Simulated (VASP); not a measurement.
Data:

```yaml
crystal:
  lattice:
    - [1.90129, -3.28331, 0.00000]
    - [1.90129, 3.28331, 0.00000]
    - [0.00000, 0.00000, 6.31069]
  atoms:
    - { symbol: Sn, position: [0.00000, 0.00000, 0.00000] }
    - { symbol: Se, position: [0.33333, 0.66667, 0.25000] }
    - { symbol: Se, position: [0.68830, 0.35497, 0.75000] }
```

The numbers are results of PBE GGA, VASP's PBE PAW potentials (set 64) (plane waves; VASP 6.6.1), not measurements. Settings: 400 eV cut-off, 6×6×3 Γ-centred mesh, Gaussian smearing of 0.050 eV, potentials Sn_d Se.

Question: Give the force on each atom (eV/Å).

Answer: 
```
atom      Fx      Fy      Fz
----  ------  ------  ------
Sn1    0.241   0.031   0.037
Se2    0.049  -0.009   0.336
Se3   -0.290  -0.022  -0.373
```

Question: Give the stress tensor in GPa (positive for a compressed cell).

Answer: 
```
3.97  0.21  0.94
0.21  4.18  0.04
0.94  0.04  3.62
```
The pressure is its mean diagonal, 3.93 GPa.

The compound is SnSe2 in the 1T layered structure. The cell was not relaxed at this level, atoms are displaced from their ideal sites.
